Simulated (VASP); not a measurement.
Input of a VASP 6.6.1 run:

The input INCAR:

```
PREC     = Accurate       # precision mode
ENCUT    = 520            # plane-wave cutoff, eV
EDIFF    = 1E-6           # SCF threshold, eV
ISMEAR   = 0              # smearing method
SIGMA    = 0.01           # smearing width, eV
LREAL    = False          # projectors in reciprocal space
LASPH    = True           # aspherical terms in the spheres
NELM     = 100            # most SCF steps
ALGO     = Normal         # electronic algorithm
ISIF     = 2              # what is computed and relaxed
LWAVE    = False          # write WAVECAR
LCHARG   = False          # write CHGCAR
GGA      = PE             # functional
ICORELEVEL= 1
```

Contents of KPOINTS:

```
Automatic mesh
0
Gamma
  1 1 1
```

Contents of POSCAR:

```
HfH15C5N3
1.0
   14.1431240000      0.0000000000      0.0000000000
    0.0000000000     14.3431240000      0.0000000000
    0.0000000000      0.0000000000     14.5431240000
Hf N C H
1 3 5 15
Direct
    0.5360767500      0.4558742200      0.5733081500
    0.5970204300      0.5817357200      0.6061108700
    0.5955263500      0.3866575700      0.4637343000
    0.4126820900      0.4791795400      0.5435633700
    0.6991337300      0.5911050100      0.6141473100
    0.5511498000      0.6722890000      0.6119695800
    0.5478383000      0.3544997200      0.3809922500
    0.6974497300      0.3759240700      0.4551648300
    0.3208062100      0.5034982300      0.5109780700
    0.7348534900      0.5228863300      0.6100455100
    0.7294180600      0.6354909500      0.5592224500
    0.7196157700      0.6227058000      0.6807042600
    0.5770396300      0.7204262100      0.5579810400
    0.4744972200      0.6645588900      0.6038700100
    0.5651422600      0.7062567100      0.6789987800
    0.4712999100      0.3646512800      0.3874272500
    0.5723879000      0.3927923600      0.3192957400
    0.5615542900      0.2795737900      0.3682835600
    0.7175531400      0.3020814400      0.4445894500
    0.7264695600      0.4159696700      0.3964783300
    0.7345878500      0.3999986000      0.5174504800
    0.3132564600      0.5793901300      0.4992875300
    0.3030575100      0.4686925600      0.4452463900
    0.2651465100      0.4836123200      0.5607035000
```

Potentials or basis: VASP PAW PBE potentials, release 64 (Hf_pv, N, C, H).

Run with:

```console
$ cat potpaw_PBE.64/Hf_pv/POTCAR potpaw_PBE.64/N/POTCAR potpaw_PBE.64/C/POTCAR potpaw_PBE.64/H/POTCAR > POTCAR
$ mpirun -np 8 vasp_gam > vasp.out
```

Problem. Estimate the gap between the frontier levels.

Solution. 1.80 eV.

Problem. What does it give for the largest force?

Solution. 0.109 eV/Å.

Forces on the atoms (eV/Å):
```
Hf   0.026  0.046 -0.059
N   -0.047 -0.096 -0.018
N   -0.046  0.046  0.086
N    0.052 -0.021  0.028
C    0.017 -0.004  0.000
C   -0.019  0.008  0.000
C   -0.019 -0.003 -0.005
C    0.016  0.000  0.005
C    0.003  0.005 -0.003
H    0.015 -0.020 -0.001
H    0.012  0.011 -0.015
H    0.009  0.008  0.019
H    0.007  0.016 -0.016
H   -0.021 -0.001 -0.002
H    0.003  0.012  0.020
H   -0.021  0.002  0.000
H    0.007  0.010 -0.020
H    0.003 -0.023 -0.006
H    0.010 -0.020 -0.002
H    0.012  0.011 -0.016
H    0.015  0.007  0.018
H   -0.009  0.011 -0.002
H   -0.009 -0.001 -0.013
H   -0.014 -0.003  0.004
```

Caveat: spin-orbit coupling is left out, which moves the levels of the heavy elements. Expect the measured gap to be larger: semilocal functionals such as PBE lack the derivative discontinuity.

The VASP run behind this (24 atoms in its input) took 59 s (wall time) on 8 MPI ranks of Intel Xeon 6975P-C (Granite Rapids). The host was shared, so the time is rough.
